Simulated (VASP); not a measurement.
# A VASP study of BaY (PW91): structure first, properties next, part 4 of 8

What structure does BaY take at this level, and what are its properties? The cell is invented: other elements were put on sites of a known structure type. It may not be a known or stable phase.

VASP 6.6.1, plane waves and PAW; the level of theory is named at each step.

Still holding for the runs below: The k-mesh is coarse for a metal.

So far. Step 4 (Second relaxation): It ends with a largest force of 0.004 eV/Å and a pressure of -0.01 GPa. The volume moved by under 0.01 %: the run met its threshold at the first step. Step 5 (Density, ELF and potential (PW91)): In this run the pressure is -0.02 GPa, small enough to go on.

### 6. Band structure (PW91)

Level of this step: PW91; plane waves and PAW (Ba_sv, Y_sv); invented cell (VASP).

Levels along the symmetry lines show where the bands peak and cross; KPOINTS_OPT computes them in the converged potential.

File INCAR:

```
SYSTEM = BaY
PREC = Accurate
ENCUT = 400
EDIFF = 1E-06
NELM = 100
ISMEAR = 1
SIGMA = 0.2
LREAL = .FALSE.
ALGO = Normal
GGA = 91
NBANDS = 35
LORBIT = 11
LWAVE = .FALSE.
LCHARG = .FALSE.
KPAR = 2
```

File POSCAR:

```
BaY
1.0
    5.4572138773      0.0000000000      0.0000000000
    0.0000000000      5.4572138773      0.0000000000
    0.0000000000      0.0000000000      5.7319970692
Ba Y
2 2
Direct
    0.5000000000      0.0000000000      0.4995906171
    0.0000000000      0.5000000000      0.5004093829
    0.0000000000      0.0000000000      0.0000000000
    0.5000000000      0.5000000000      0.0000000000
```

File KPOINTS:

```
Automatic mesh
0
Gamma
5 5 5
0 0 0
```

File KPOINTS_OPT:

```
Line mode
16
Line-mode
Reciprocal
  0.00000000   0.00000000   0.00000000 GAMMA
  0.00000000   0.50000000   0.00000000 X

  0.00000000   0.50000000   0.00000000 X
  0.50000000   0.50000000   0.00000000 M

  0.50000000   0.50000000   0.00000000 M
  0.00000000   0.00000000   0.00000000 GAMMA

  0.00000000   0.00000000   0.00000000 GAMMA
  0.00000000   0.00000000   0.50000000 Z

  0.00000000   0.00000000   0.50000000 Z
  0.00000000   0.50000000   0.50000000 R

  0.00000000   0.50000000   0.50000000 R
  0.50000000   0.50000000   0.50000000 A

  0.50000000   0.50000000   0.50000000 A
  0.00000000   0.00000000   0.50000000 Z

  0.00000000   0.50000000   0.00000000 X
  0.00000000   0.50000000   0.50000000 R

  0.50000000   0.50000000   0.00000000 M
  0.50000000   0.50000000   0.50000000 A
```

PAW data sets: Ba_sv and Y_sv (PBE family, release 64).

Started as:

```
$ mpirun -np 2 vasp_std
```

What it wrote:

```text
[... set-up lines as in an earlier step ...]
 entering main loop
       N       E                     dE             d eps       ncg     rms          rms(c)
DAV:   1     0.219128720775E+03    0.21913E+03   -0.16458E+04  1268   0.881E+02
DAV:   2    -0.444885672814E+00   -0.21957E+03   -0.21172E+03  1625   0.221E+02
DAV:   3    -0.164862808502E+02   -0.16041E+02   -0.15715E+02  1829   0.458E+01
DAV:   4    -0.173169005236E+02   -0.83062E+00   -0.82825E+00  1848   0.941E+00
DAV:   5    -0.173478268241E+02   -0.30926E-01   -0.30914E-01  1722   0.158E+00    0.210E+01
DAV:   6    -0.154581229775E+02    0.18897E+01   -0.55787E+00  1497   0.511E+00    0.147E+01
DAV:   7    -0.154360388752E+02    0.22084E-01   -0.98304E-01  1845   0.249E+00    0.776E+00
DAV:   8    -0.154507743818E+02   -0.14736E-01   -0.15001E-01  1646   0.137E+00    0.812E-01
DAV:   9    -0.154483102055E+02    0.24642E-02   -0.21168E-02  1733   0.368E-01    0.409E-01
DAV:  10    -0.154475903793E+02    0.71983E-03   -0.24418E-03  1668   0.194E-01    0.209E-01
DAV:  11    -0.154475666425E+02    0.23737E-04   -0.71334E-04  1690   0.104E-01    0.556E-02
DAV:  12    -0.154475669314E+02   -0.28885E-06   -0.62927E-05  1919   0.188E-02    0.226E-02
DAV:  13    -0.154475671658E+02   -0.23439E-06   -0.66003E-06  1653   0.968E-03
   1 F= -.15447567E+02 E0= -.15447924E+02  d E =0.107027E-02
 Start KPOINTS_OPT (optional k-point list driver)
k-point batch [1-18\144]
       N       E                     dE             ncg
DAV:   1    -0.695464454734E+04   -0.13469E+05     1268
DAV:   2    -0.110267051525E+05   -0.40721E+04     1605
DAV:   3    -0.113482032730E+05   -0.32150E+03     1928
DAV:   4    -0.113655288886E+05   -0.17326E+02     1848
DAV:   5    -0.113660521745E+05   -0.52329E+00     1799
DAV:   6    -0.113660625588E+05   -0.10384E-01     1920
DAV:   7    -0.113660627909E+05   -0.23204E-03     1687
DAV:   8    -0.113660627967E+05   -0.57918E-05     1501
DAV:   9    -0.113660627968E+05   -0.14596E-06     1133
[...]
k-point batch [127-144\144]
       N       E                     dE             ncg
DAV:   1    -0.679917103433E+04   -0.23950E+05     1260
DAV:   2    -0.109322909536E+05   -0.41331E+04     1636
DAV:   3    -0.112775046387E+05   -0.34521E+03     2050
DAV:   4    -0.112926477831E+05   -0.15143E+02     1754
DAV:   5    -0.112930227722E+05   -0.37499E+00     1791
DAV:   6    -0.112930290416E+05   -0.62694E-02     1725
DAV:   7    -0.112930292207E+05   -0.17916E-03     1727
DAV:   8    -0.112930292243E+05   -0.35940E-05     1280
DAV:   9    -0.112930292245E+05   -0.12899E-06      925
```

The job ended after 5.6 min (2 MPI ranks of AMD EPYC 7R43, shared host; peak memory 0.49 GiB).

From OUTCAR (step 6):

```text
   k-points           NKPTS =     18   k-points in BZ     NKDIM =     18   number of bands    NBANDS=     35

   NELECT =      42.0000    total number of electrons

 E-fermi :   2.5123

 k-point     1 :       0.0000    0.0000    0.0000
  band No.  band energies     occupation
    ...
     19       1.2698      2.00000
     20       1.4323      2.00000
     21       1.8897      2.00010
     22       1.8897      2.00010
     23       1.9776      2.00103
     24       4.1589     -0.00000
     25       4.2239     -0.00000
     26       4.2239     -0.00000
     27       4.7211     -0.00000
     28       4.8569     -0.00000
    ...

  Total       -0.0307725     -0.0307725     -0.0198693      0.0000000      0.0000000      0.0000000
  in kB       -0.2888188     -0.2888188     -0.1864857      0.0000000      0.0000000      0.0000000
  external PRESSURE =      -0.2547078 kB  Pullay stress =       0.0000000 kB

 POSITION                                       TOTAL-FORCE (eV/Angst)
 -----------------------------------------------------------------------------------
      2.72861      0.00000      2.86365        -0.000000      0.000000      0.003802
      0.00000      2.72861      2.86835         0.000000     -0.000000     -0.003802
      0.00000      0.00000      0.00000         0.000000      0.000000      0.000000
      2.72861      2.72861      0.00000         0.000000     -0.000000      0.000000
 -----------------------------------------------------------------------------------
    total drift:                                0.000000      0.000000      0.000000

  FREE ENERGIE OF THE ION-ELECTRON SYSTEM (eV)
  ---------------------------------------------------
  free  energy   TOTEN  =       -15.4475671658 eV

  energy  without entropy=      -15.4486374332  energy(sigma->0) =      -15.44792392

[... 9 parts as in an earlier step ...]

[... 7 further parts left out ...]
```

Within 0.02 Å the cell has space group P4/mmm; at a tight tolerance a small distortion makes it P4/nmm.

This step gave:

```yaml
bands: 35
pressure: -0.02547 GPa
```

The electronic bands at the labelled points (eV, zero at the Fermi level; # counts the bands kept):

```csv
point,#1,#2,#3,#4,#5,#6,#7,#8
Γ,-3.70,-1.57,-1.24,-1.08,-0.62,-0.62,-0.53,1.65
0.47 of the way,-3.29,-1.35,-0.93,-0.86,-0.41,-0.37,-0.26,1.27
X,-2.09,-2.09,-0.30,-0.30,0.30,0.30,0.45,0.45
0.47 of the way,-1.80,-1.80,-0.08,-0.08,0.12,0.12,0.27,0.27
M,-1.03,-1.03,-0.84,-0.84,0.25,0.25,0.56,0.56
0.47 of the way,-2.71,-0.91,-0.82,-0.47,-0.20,-0.01,-0.01,0.51
Γ,-3.70,-1.57,-1.24,-1.08,-0.62,-0.62,-0.53,1.65
0.47 of the way,-3.31,-1.28,-1.22,-0.77,-0.37,-0.37,-0.36,1.27
Z,-2.43,-1.67,-0.71,-0.27,0.01,0.30,0.30,0.67
0.47 of the way,-2.19,-1.27,-0.47,-0.32,0.01,0.08,0.30,0.42
R,-1.45,-1.45,-0.34,-0.34,0.24,0.24,0.57,0.57
0.53 of the way,-1.77,-1.77,-0.72,-0.72,0.42,0.42,1.01,1.01
A,-1.97,-1.97,-0.94,-0.94,0.76,0.76,0.98,0.98
0.47 of the way,-2.02,-1.24,-1.05,-0.20,0.19,0.21,0.29,0.89
Z,-2.43,-1.67,-0.71,-0.27,0.01,0.30,0.30,0.67
jump to X,-2.09,-2.09,-0.30,-0.30,0.30,0.30,0.45,0.45
0.53 of the way,-1.79,-1.79,-0.02,-0.02,0.05,0.05,0.25,0.25
R,-1.45,-1.45,-0.34,-0.34,0.24,0.24,0.57,0.57
jump to M,-1.03,-1.03,-0.84,-0.84,0.25,0.25,0.56,0.56
0.47 of the way,-1.58,-1.58,-0.87,-0.87,0.55,0.55,0.76,0.76
A,-1.97,-1.97,-0.94,-0.94,0.76,0.76,0.98,0.98
```

Of the projections kept (Ba, Y), the largest for each band there; the rest of the weight can lie on other orbitals:

```csv
point,#1,#2,#3,#4,#5,#6,#7,#8
Γ,Y 0.73,Ba 0.56,Y 0.60,Y 0.82,Y 0.66,Y 0.66,Y 0.71,Ba 0.58
X,Y 0.72,Y 0.72,Y 0.67,Y 0.67,Y 0.71,Y 0.71,Y 0.68,Y 0.68
M,Y 0.87,Y 0.87,Y 0.63,Y 0.63,Ba 0.65,Ba 0.65,Y 0.92,Y 0.92
Γ,Y 0.73,Ba 0.56,Y 0.60,Y 0.82,Y 0.66,Y 0.66,Y 0.71,Ba 0.58
Z,Y 0.80,Ba 0.58,Ba 0.77,Y 0.94,Y 1.00,Ba 0.54,Ba 0.54,Ba 0.99
R,Y 0.71,Y 0.71,Y 0.67,Y 0.67,Y 0.80,Y 0.80,Y 0.85,Y 0.85
```

There is no gap at this level.

### 7. Density of states (PW91)

A density of states needs more k-points than a total energy; ISMEAR = -5 takes tetrahedra, and LORBIT projects the states on the PAW spheres. The mesh is finer than in the run before.

INCAR: that of step 6 with these lines changed.

```diff
@@ -5,3 +5,3 @@
 NELM = 100
-ISMEAR = 1
+ISMEAR = -5
 SIGMA = 0.2
@@ -15 +15,2 @@
 KPAR = 2
+NEDOS = 2001
```

POSCAR is that of step 6.

File KPOINTS:

```
Automatic mesh
0
Gamma
7 7 7
0 0 0
```

Started as:

```
$ mpirun -np 2 vasp_std
```

What it wrote:

```text
[... set-up lines as in an earlier step ...]
 entering main loop
       N       E                     dE             d eps       ncg     rms          rms(c)
DAV:   1     0.225215937036E+03    0.22522E+03   -0.16320E+04  2800   0.882E+02
DAV:   2    -0.165066165715E+00   -0.22538E+03   -0.21764E+03  3639   0.225E+02
DAV:   3    -0.164776039732E+02   -0.16313E+02   -0.15988E+02  4128   0.464E+01
DAV:   4    -0.173332238549E+02   -0.85562E+00   -0.85364E+00  4192   0.941E+00
DAV:   5    -0.173546920344E+02   -0.21468E-01   -0.21477E-01  3800   0.134E+00    0.207E+01
DAV:   6    -0.154541054362E+02    0.19006E+01   -0.54044E+00  3427   0.507E+00    0.150E+01
DAV:   7    -0.154320745330E+02    0.22031E-01   -0.95572E-01  4044   0.248E+00    0.787E+00
DAV:   8    -0.154486149530E+02   -0.16540E-01   -0.16617E-01  3794   0.137E+00    0.855E-01
DAV:   9    -0.154457580626E+02    0.28569E-02   -0.29900E-02  3799   0.396E-01    0.394E-01
DAV:  10    -0.154446420787E+02    0.11160E-02   -0.34905E-03  3485   0.211E-01    0.229E-01
DAV:  11    -0.154446526859E+02   -0.10607E-04   -0.94440E-04  3466   0.128E-01    0.113E-01
DAV:  12    -0.154446527978E+02   -0.11189E-06   -0.14303E-04  4203   0.329E-02    0.281E-02
DAV:  13    -0.154446502133E+02    0.25845E-05   -0.12520E-05  3554   0.134E-02    0.979E-03
DAV:  14    -0.154446503437E+02   -0.13047E-06   -0.12554E-06  2303   0.530E-03
   1 F= -.15444650E+02 E0= -.15444650E+02  d E =0.000000E+00
 -----------------------------------------------------------------------------
|                                                                             |
|           W    W    AA    RRRRR   N    N  II  N    N   GGGG   !!!           |
|           W    W   A  A   R    R  NN   N  II  NN   N  G    G  !!!           |
|           W    W  A    A  R    R  N N  N  II  N N  N  G       !!!           |
|           W WW W  AAAAAA  RRRRR   N  N N  II  N  N N  G  GGG   !            |
|           WW  WW  A    A  R   R   N   NN  II  N   NN  G    G                |
|           W    W  A    A  R    R  N    N  II  N    N   GGGG   !!!           |
|                                                                             |
|     Tetrahedron method does not include variations of the Fermi             |
|     occupations, so forces and stress will be inaccurate. We suggest        |
|     using a different smearing scheme ISMEAR = 1 or 2 for metals in         |
|     relaxations.                                                            |
|                                                                             |
 -----------------------------------------------------------------------------
```

Run time: 1.9 min. Hardware: 2 MPI ranks; peak memory 0.55 GiB; 3.8 min of CPU time.

OUTCAR, selected parts (step 7):

```text
   k-points           NKPTS =     40   k-points in BZ     NKDIM =     40   number of bands    NBANDS=     35

   NELECT =      42.0000    total number of electrons

 E-fermi :   2.5205

 k-point     1 :       0.0000    0.0000    0.0000
  band No.  band energies     occupation
    ...
     19       1.2705      2.00000
     20       1.4313      2.00000
     21       1.8890      2.00000
     22       1.8890      2.00000
     23       1.9776      2.00000
     24       4.1610      0.00000
     25       4.2220      0.00000
     26       4.2220      0.00000
     27       4.7210      0.00000
     28       4.8561      0.00000
    ...

  Total       -0.0511518     -0.0511518      0.0671740      0.0000000      0.0000000      0.0000000
  in kB       -0.4800907     -0.4800907      0.6304688      0.0000000      0.0000000      0.0000000
  external PRESSURE =      -0.1099042 kB  Pullay stress =       0.0000000 kB

 POSITION                                       TOTAL-FORCE (eV/Angst)
 -----------------------------------------------------------------------------------
      2.72861      0.00000      2.86365         0.000000      0.000000      0.003204
      0.00000      2.72861      2.86835         0.000000      0.000000     -0.003204
      0.00000      0.00000      0.00000         0.000000     -0.000000      0.000000
      2.72861      2.72861      0.00000         0.000000      0.000000      0.000000
 -----------------------------------------------------------------------------------
    total drift:                                0.000000      0.000000      0.000000

  FREE ENERGIE OF THE ION-ELECTRON SYSTEM (eV)
  ---------------------------------------------------
  free  energy   TOTEN  =       -15.4446503437 eV

  energy  without entropy=      -15.4446503437  energy(sigma->0) =      -15.44465034

[... 7 parts as in an earlier step ...]

[... 9 further parts left out ...]
```

The DOS at the Fermi level is high for the number of transition-metal atoms. It is one value on this mesh and may be a narrow spike; if it stands, a magnetic instability is possible, which a run without spin can't show. With tetrahedra the forces and stress of a metal are not exact derivatives of the energy.

Numbers from this step:

* SCF cycles: 14
* irreducible k-points: 40
* free energy (TOTEN): -15.44 eV
* Fermi energy: 2.521 eV
* pressure: -0.01099 GPa
* DOS at the Fermi level: 7.870 states/eV/cell

The density of states has structure finer than the step of the table below, so its rows give means over 0.5 eV, whole bins alone (the curve runs from -12.0 to 1.91 eV). Peaks (eV: height): total -1.30: 3.80, -0.26: 7.70, 0.06: 10.7, 0.94: 10.3; Y d 0.06: 3.16, 0.94: 3.65; Ba d 0.06: 1.24, 1.02: 1.22, 1.42: 0.975; Y p -1.30: 0.191, 0.22: 0.900, 1.02: 0.691; Y s -1.95: 0.469, -1.30: 0.372, 0.94: 0.0749.

States under -12.0 eV and over 1.9 eV are left out. Table of density of states by energy, zero at the Fermi level; means over each step; values in states/eV/cell:

```csv
energy (eV),total,Y d,Ba d,Y p,Y s,Ba p,Ba s
-4.0,4.9e-5,0,0,0,8.2e-6,0,4.1e-6
-3.5,0.206,7.5e-4,6.4e-4,0.00268,0.0347,0.00220,0.0112
-3.0,0.608,0.00484,0.00386,0.0152,0.102,0.0125,0.0284
-2.5,1.22,0.0205,0.0173,0.0444,0.206,0.0375,0.0417
-2.0,1.91,0.0806,0.0916,0.0672,0.317,0.0518,0.0352
-1.5,2.59,0.177,0.220,0.129,0.301,0.0544,0.0522
-1.0,3.58,0.537,0.345,0.184,0.152,0.0483,0.127
-0.5,6.34,1.55,0.645,0.336,0.0586,0.0843,0.159
0.0,8.32,2.40,0.969,0.588,0.0174,0.141,0.0278
0.5,6.29,2.01,0.579,0.498,0.0353,0.149,0.00954
1.0,8.84,2.96,0.963,0.596,0.0625,0.251,0.0175
1.5,6.62,2.37,0.919,0.389,0.0333,0.124,0.0250
```

The finer mesh and the other smearing move the Fermi level by +0.01 eV from the 5×5×5 run, a small shift, which tests the Fermi level alone. Of the states within 0.3 eV of the Fermi level, the largest shares in the PAW spheres are Y d 29 %, Ba d 11 % and Y p 7 %. The rest lies in smaller channels or between the spheres.

(Continued in part 5 of 8.)

[Lines on the potential files, build, host, timing and source positions are cut from VASP's logs without a mark.]

[Logs are printed without paths, hosts, clocks, repeated set-up lines and the standing remarks that a program may print on its own settings, such as how far it seeks lower states.]

[Hosts, paths, dates, database ids (printed as entryN), source tags and the programs' standing remarks are cut or masked in the printed files.]

[A measured line is paired with the nearest computed mode of its activity, which favours agreement.]

[In band tables of VASP the shares of atoms and orbitals are scaled to a sum of 1 inside the atoms' spheres.]
